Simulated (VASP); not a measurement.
# Si3P2Au3 in VASP: notebook

The runs below take Si3P2Au3 through single point, with PBE.

All numbers are computed with VASP 6.6.1; they aren't measurements. Logs are shortened: lines on timing, memory, paths and dates and some standing lists are left out, and cuts for length are marked.

### 1 The cell of the first run

The cell holds a disordered packing, 16 atoms: a = 6.597 Å, b = 6.450 Å, c = 6.270 Å, α = 89.24°, β = 90.72°, γ = 88.74°.

### 2 Single point, PBE

Input file INCAR:

```
SYSTEM = Si3P2Au3
ALGO = Normal ; EDIFF = 1E-6
ENCUT = 400 ; GGA = PE
GGA_COMPAT = .FALSE. ; ISIF = 2
ISMEAR = -1 ; ISYM = 0
LASPH = .TRUE. ; LCHARG = .TRUE.
LELF = .TRUE. ; LREAL = .FALSE.
LVHAR = .TRUE. ; LWAVE = .FALSE.
NBANDS = 69 ; NELM = 120
PREC = Accurate ; SIGMA = 0.05
```

Input file KPOINTS:

```
Automatic mesh
0
Gamma
  1 1 1
  0.25 0.25 0.25
```

Input file POSCAR:

```
Si3P2Au3
1.0
    6.5961230000      0.0721060000     -0.0405740000
    0.0721060000      6.4495460000      0.0426070000
   -0.0405740000      0.0426070000      6.2700080000
Si Au P
6 6 4
Direct
    0.0496775057      0.0471186541      0.2506401955
    0.3251752424      0.2894542719      0.2262602986
    0.0733877558      0.6770012861      0.8769536883
    0.7539471130      0.8905380290      0.8435211720
    0.9127482522      0.5352811156      0.5791817371
    0.9411153552      0.1949126082      0.6847490742
    0.3154036187      0.8361832558      0.4757700351
    0.4963707906      0.9583700071      0.0871744466
    0.7165532716      0.0351440604      0.4492683342
    0.6245537899      0.5557083364      0.2665629103
    0.8154333587      0.2591663486      0.0314285233
    0.0675524002      0.5645381719      0.2329701323
    0.4673921323      0.4212588701      0.8866092981
    0.5802697058      0.6427637643      0.6527943230
    0.3157777423      0.2807984221      0.6060551099
    0.2015801689      0.0082332406      0.7741966390
```

Potentials or basis: VASP PAW PBE potentials, release 64 (Si, Au, P).

The run is started by

```bash
> cat potpaw_PBE.64/Si/POTCAR potpaw_PBE.64/Au/POTCAR potpaw_PBE.64/P/POTCAR > POTCAR
> mpirun -np 1 vasp_std > vasp.out
```

OUTCAR:

```text
SYSTEM = Si3P2Au3
   EDIFF = 1E-6
   ENCUT = 400
   GGA = PE
   ISIF = 2
   ISMEAR = -1
   ISYM = 0
   LASPH = .TRUE.
   LREAL = .FALSE.
   NELM = 120
   PREC = Accurate

 ion  position               nearest neighbor table
   1  0.050  0.047  0.251-   2 2.43  11 2.44   9 2.54   7 2.59   6 2.99  12 3.12   8 3.17  12 3.34

   2  0.325  0.289  0.226-  15 2.38   1 2.43  12 2.43  13 2.49   8 2.56  10 2.66   7 3.30   9 3.31

   3  0.073  0.677  0.877-  12 2.34   5 2.34  16 2.40   4 2.50  13 3.05   7 3.17  11 3.36
   4  0.754  0.891  0.844-  14 2.32   8 2.34   3 2.50   6 2.54   9 2.64  11 2.70   5 3.02
   5  0.913  0.535  0.579-   6 2.29  14 2.34   3 2.34  12 2.42  10 2.71   4 3.02
   6  0.941  0.195  0.685-  16 2.14   5 2.29   9 2.34  11 2.37   4 2.54  15 2.60   1 2.99
   7  0.315  0.836  0.476-  16 2.31  14 2.38   1 2.59   8 2.84  12 2.86   9 2.97  15 2.99  10 3.02
                             3 3.17   2 3.30
   8  0.496  0.958  0.087-   4 2.34   2 2.56   9 2.74  16 2.76   7 2.84  11 2.91  10 2.92   1 3.17
                            13 3.23
   9  0.717  0.035  0.449-   6 2.34   1 2.54   4 2.64   8 2.74   7 2.97  14 2.98  11 3.06  15 3.22
                             2 3.31  10 3.38  10 3.57
  10  0.625  0.556  0.267-  14 2.51   2 2.66   5 2.71  11 2.73  13 2.75   8 2.92  12 2.93   7 3.02
                             9 3.38   9 3.57
  11  0.815  0.259  0.031-   6 2.37   1 2.44  13 2.65   4 2.70  10 2.73  12 2.90   8 2.91   9 3.06
                             3 3.36
  12  0.068  0.565  0.233-   3 2.34   5 2.42   2 2.43   7 2.86  11 2.90  10 2.93   1 3.12   1 3.34

  13  0.467  0.421  0.887-  14 2.18  15 2.23   2 2.49  11 2.65  10 2.75   3 3.05   8 3.23
  14  0.580  0.643  0.653-  13 2.18   4 2.32   5 2.34   7 2.38  10 2.51   9 2.98
  15  0.316  0.281  0.606-  16 2.19  13 2.23   2 2.38   6 2.60   7 2.99   9 3.22
  16  0.202  0.008  0.774-   6 2.14  15 2.19   7 2.31   3 2.40   8 2.76

IMPORTANT INFORMATION: All symmetrisations will be switched off!
NOSYMM: (Re-)initialisation of all symmetry stuff for point group C_1.

----------------------------------------------------------------------------------------

                                     Primitive cell

  volume of cell :     266.6832

  direct lattice vectors                    reciprocal lattice vectors
     6.596123000  0.072106000 -0.040574000     0.151628917 -0.001701772  0.000992774
     0.072106000  6.449546000  0.042607000    -0.001701772  0.155075733 -0.001064809
    -0.040574000  0.042607000  6.270008000     0.000992774 -0.001064809  0.159503090

  length of vectors
     6.596641885  6.450089785  6.270284039     0.151641716  0.155088726  0.159509733

  position of ions in fractional coordinates (direct lattice)
     0.049677506  0.047118654  0.250640195
     0.325175242  0.289454272  0.226260299
     0.073387756  0.677001286  0.876953688
[... 90 lines left out ...]
   PSTRESS=    0.0 pullay stress
   NELECT =     110.0000    total number of electrons
   NUPDOWN=      -1.0000    fix difference up-down
   EMIN   =  10.00;   EMAX   =-10.00  energy-range for DOS
   EFERMI =   0.00;   METHOD = LEGACY
   ISMEAR =    -1;   SIGMA  =   0.05  broadening in eV -4-tet -1-fermi 0-gaus
   EFERMI_NEDOS =   21; number of points for ismear=-14 and -15
   IALGO  =     38    algorithm
   IMIX   =      4    mixing-type and parameters
     AMIX     =   0.40;   BMIX     =  1.00
     AMIX_MAG =   1.60;   BMIX_MAG =  1.00
  volume/ion in A,a.u.               =      16.67       112.48
  Fermi-wavevector in a.u.,A,eV,Ry     =   1.218635  2.302887 20.205638  1.485072
  Thomas-Fermi vector in A             =   2.353915
   LORBIT       =      0    0 simple, 1 ext, 2 COOP (PROOUT), +10 PAW based schemes
   GGA     = PE    functional components
   LHFCALC =     F    Hartree Fock is set to
   AEXX    =    0.0000 exact exchange contribution
   IVDW    =     0    specifies the selected vdW correction
   LEPSILON=     F    determine dielectric tensor
   LRPA    =     F    only Hartree local field effects (RPA)
 non-spin polarized calculation
  energy-cutoff  :      400.00
  volume of cell :      266.68
 maximum number of plane-waves:      4843
 NGX is ok and might be reduce to    42
   NGX = 21   NGY = 21   NGZ = 21

 number of electron     110.0000002 magnetization

 Free energy of the ion-electron system (eV)
  ---------------------------------------------------
  ext. energy  EPLUGINS =         0.00000000
  ---------------------------------------------------
  free energy    TOTEN  =       -71.31935040 eV

  energy without entropy =      -71.31865289  energy(sigma->0) =      -71.31900164

 E-fermi :   8.8940     XC(G=0): -11.3270

 val. band max:        8.5021248193   @ k =   0.2500   0.2500   0.2500
 cond. band min:       9.2859255238   @ k =   0.2500   0.2500   0.2500
 fundamental gap:      0.7838007045
 Fermi energy:         8.8940054624

 k-point     1 :       0.2500    0.2500    0.2500
  band No.  band energies     occupation
      1      -5.5365      2.00000
      2      -4.6374      2.00000
      3      -2.4614      2.00000
      4      -2.2430      2.00000
      5      -1.7338      2.00000
      6      -1.1237      2.00000
[... 59 lines left out ...]
     66      12.2657      0.00000
     67      12.5848      0.00000
 [bands above 67 left out]

------------------------ aborting loop because EDIFF is reached ----------------------------------------

  FORCE on cell =-STRESS in cart. coord.  units (eV):
  Direction    XX          YY          ZZ          XY          YZ          ZX
  --------------------------------------------------------------------------------------
  -------------------------------------------------------------------------------------
  Total       11.8282964     13.5908660     25.3643074      3.5202904     -2.5777607    -11.0364696
  in kB       71.0619421     81.6510935    152.3834778     21.1491720    -15.4866496    -66.3048113
  external PRESSURE =     101.6988378 kB  Pullay stress =       0.0000000 kB

 VOLUME and BASIS-vectors are now :
 -----------------------------------------------------------------------------
  energy-cutoff  :      400.00
  volume of cell :      266.68
      direct lattice vectors                 reciprocal lattice vectors
     6.596123000  0.072106000 -0.040574000     0.151628917 -0.001701772  0.000992774
     0.072106000  6.449546000  0.042607000    -0.001701772  0.155075733 -0.001064809
    -0.040574000  0.042607000  6.270008000     0.000992774 -0.001064809  0.159503090

 POSITION                                       TOTAL-FORCE (eV/Angst)
 -----------------------------------------------------------------------------------
      0.32091      0.31816      1.57151         0.389005     -0.484931      0.292861
      2.15659      1.89994      1.41779         0.858215     -0.694727      0.243093
      0.49731      4.40901      5.52437         0.148634      0.459665     -0.239299
      5.00312      5.83387      5.29624         0.639457      0.090251     -0.247385
      6.03570      3.54281      3.61725        -0.109520      0.236391     -0.105878
      6.19398      1.35413      4.26350        -0.618267     -0.025115     -0.086597
[... 8 lines left out ...]
      2.07857      1.85961      3.79912         0.844044      0.403445      0.145280
      1.29883      0.10062      4.84639         0.464210     -0.742577      1.306470
 -----------------------------------------------------------------------------------
    total drift:                                0.000008     -0.000307      0.000481

  FREE ENERGIE OF THE ION-ELECTRON SYSTEM (eV)
  ---------------------------------------------------
  free  energy   TOTEN  =       -71.3193503969 eV

  energy  without entropy=      -71.3186528905  energy(sigma->0) =      -71.31900164
```

stdout:

```text
POSCAR found type information on POSCAR SiAuP
 POSCAR found :  3 types and      16 ions
 scaLAPACK will be used
 LDA part: xc-table for (Slater+PW92), standard interpolation
 POSCAR, INCAR and KPOINTS ok, starting setup
 FFT: planning ... GRIDC
 FFT: planning ... GRID_SOFT
 FFT: planning ... GRID
 WAVECAR not read
 entering main loop
```

Run time: 30 s. Hardware: 1 thread of Intel Xeon Platinum 8488C (Sapphire Rapids), shared host; peak memory 0.26 GiB.

Results:

```
Free energy   : -71.3194 eV
Pressure      : 10.2 GPa
Largest force : 1.573 eV/Å
```

Forces in eV/Å, atoms in the order of the input:
```
Si   0.389 -0.485  0.293
Si   0.858 -0.695  0.243
Si   0.149  0.460 -0.239
Si   0.639  0.090 -0.247
Si  -0.110  0.236 -0.106
Si  -0.618 -0.025 -0.087
Au   0.035 -0.048 -1.334
Au  -1.261  0.123  0.296
Au   0.061 -0.318 -0.333
Au  -0.353  0.421 -0.133
Au  -0.531  0.134  0.074
Au  -0.497  0.709  0.222
P   -0.437  0.052 -0.199
P    0.368 -0.316  0.097
P    0.844  0.403  0.145
P    0.464 -0.743  1.306
```

Stress tensor (GPa, compression positive):
```
 7.11  2.11 -6.63
 2.11  8.17 -1.55
-6.63 -1.55 15.24
```

Levels at points of the mesh, in eV from the Fermi level:
```tsv
k point	band 52	band 53	band 54	band 55	band 56	band 57	band 58	band 59
(0.25, 0.25, 0.25)	-1.45	-1.17	-0.93	-0.39	0.39	0.75	1.33	1.55
```

Caveat: the k points lie up to 1.00 Å⁻¹ apart; the atoms stand as in a frame of molecular dynamics; spin-orbit coupling is left out, which moves the levels of the heavy elements.

### 3 Single point, PBE

Input file INCAR:

```
ALGO = Normal
EDIFF = 1E-6
ENCUT = 400
GGA = PE
GGA_COMPAT = False
ISIF = 2
ISMEAR = -1
ISYM = 0
LASPH = True
LCHARG = False
LREAL = False
LWAVE = False
NBANDS = 69
NELM = 120
PREC = Accurate
SIGMA = 0.05
```

KPOINTS is that of step 2.

Input file POSCAR:

```
Si3P2Au3
1.0
    6.5961230000      0.0721060000     -0.0405740000
    0.0721060000      6.4495460000      0.0426070000
   -0.0405740000      0.0426070000      6.2700080000
Si Au P
6 6 4
Direct
    0.0670635446      0.0477691472      0.2745559075
    0.3950025474      0.2951773741      0.2845282193
    0.0878529136      0.6772197118      0.8614686367
    0.7535007565      0.8967612540      0.8374707389
    0.9202061371      0.5373427977      0.5568222368
    0.9461930040      0.1921755670      0.6808657677
    0.3251413732      0.8330032997      0.4487116307
    0.4726484978      0.9753217725      0.0774185145
    0.7012552485      0.0488728315      0.4352269416
    0.6204098459      0.5978746144      0.2439247072
    0.8109063690      0.2486521783      0.0313123032
    0.0676932922      0.5506719780      0.2132901755
    0.4863094898      0.4241247321      0.9168962526
    0.5926595744      0.6277113716      0.6409820643
    0.3403799482      0.3054715587      0.6371651120
    0.2138882572     -0.0011123518      0.7533160558
```

Potentials or basis: VASP PAW PBE potentials, release 64 (Si, Au, P).

The run is started by

```bash
> cat potpaw_PBE.64/Si/POTCAR potpaw_PBE.64/Au/POTCAR potpaw_PBE.64/P/POTCAR > POTCAR
> mpirun -np 1 vasp_std > vasp.out
```

Run time: 47 s. Hardware: 1 thread of Intel Xeon Platinum 8488C (Sapphire Rapids), shared host; peak memory 0.26 GiB.

Results (log left out):

| Item | Value |
| --- | --- |
| Free energy | -71.2259 eV |
| Pressure | 10.2 GPa |
| Largest force | 1.550 eV/Å |

Forces in eV/Å, atoms in the order of the input:
```
Si  -0.110  0.585 -0.413
Si  -1.293 -0.099 -0.848
Si  -0.865  0.235 -0.192
Si   0.596 -0.461 -0.176
Si   0.238 -0.034  0.571
Si  -0.637  0.087 -0.233
Au  -0.379 -0.401  0.132
Au  -0.613 -0.005 -1.051
Au   0.780 -0.221  0.365
Au   1.016 -0.085  0.009
Au   0.598  0.193  0.049
Au   0.237  0.046  0.152
P   -0.195  0.301 -0.351
P   -0.046 -0.178  0.747
P    0.551  0.117  0.174
P    0.123 -0.079  1.065
```

Stress tensor (GPa, compression positive):
```
 6.25  3.12 -6.77
 3.12  8.23 -2.06
-6.77 -2.06 16.12
```

Levels at points of the mesh, in eV from the Fermi level:
```
           k point  band 53  band 54  band 55  band 56  band 57  band 58
(0.25, 0.25, 0.25)    -1.32    -0.90    -0.45     0.46     0.58     1.01
```

Caveat: the k points lie up to 1.00 Å⁻¹ apart; the atoms stand as in a frame of molecular dynamics; spin-orbit coupling is left out, which moves the levels of the heavy elements.
